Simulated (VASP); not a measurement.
VASP runs on BaZrO3 (space group Pm-3m) share one base input (PBE GGA, plane waves, VASP's PBE PAW potentials (set 64)) and change the settings named in each case.

**POSCAR**
```
BaZrO3
1.0
  4.1900000000   0.0000000000   0.0000000000
  0.0000000000   4.1900000000   0.0000000000
  0.0000000000   0.0000000000   4.1900000000
Ba Zr O
1 1 3
Cartesian
  0.0000000000   0.0000000000   0.0000000000
  2.0950000000   2.0950000000   2.0950000000
  2.0950000000   0.0000000000   2.0950000000
  0.0000000000   2.0950000000   2.0950000000
  2.0950000000   2.0950000000   0.0000000000
```

File KPOINTS:
```
Regular mesh
0
G
  8 8 8
0 0 0
```

### INCAR
```
SYSTEM=BaZrO3
PREC=Accurate; ENCUT=400; LREAL=F
LASPH=T
EDIFF=1E-6; NELM=100; ALGO=Normal
LMAXMIX=4
ISMEAR=-1; SIGMA=0.02
GGA=PE
ISIF=2
LWAVE=F; LCHARG=F
```

POTCAR, in this order: Ba_sv Zr_sv O (PBE.64 set). Program: vasp_std.

```json
[
 {"change": "base run", "E(σ→0) (eV/atom)": "-8.3478", "pressure (GPa)": "1.16", "gap on the mesh (eV)": "3.20"},
 {"change": "GGA = PS", "E(σ→0) (eV/atom)": "-8.7337", "pressure (GPa)": "-4.16", "gap on the mesh (eV)": "3.12"},
 {"change": "GGA_COMPAT = .FALSE., LNONCOLLINEAR = .TRUE., LSORBIT = .TRUE., MAGMOM = 0.0 0.0 0.0 0.0 0.0 0.0 0.0 0.0 0.0 0.0 0.0 0.0 0.0 0.0 0.0, program vasp_ncl", "E(σ→0) (eV/atom)": "-8.3995", "pressure (GPa)": "1.16", "gap on the mesh (eV)": "3.17"},
 {"change": "KPOINTS 2×2×2 Γ-centred mesh", "E(σ→0) (eV/atom)": "-8.2216", "pressure (GPa)": "3.22", "gap on the mesh (eV)": "3.00"},
 {"change": "LDAU = .TRUE., LDAUJ = 0 0 0, LDAUL = -1 2 -1, LDAUTYPE = 2, LDAUU = 0 8.0 0", "E(σ→0) (eV/atom)": "-7.4796", "pressure (GPa)": "9.53", "gap on the mesh (eV)": "4.34"}
]
```
 Energies of different potentials or functionals have different zeros.  Unless said otherwise, spin-orbit coupling is left out, though it shifts the bands of the heavy elements here. At 400 eV the pressure can carry a Pulay error.

Left out are runs that ran out of time, are held back, or changed the cell or the kind of run, fixed moments of cells without a moment, rows past the twelfth, gaps on odd meshes, pressures of charged cells and columns that move by less than the noise.

The structure is a typed BaZrO3 crystal. The cell was not relaxed at this level.
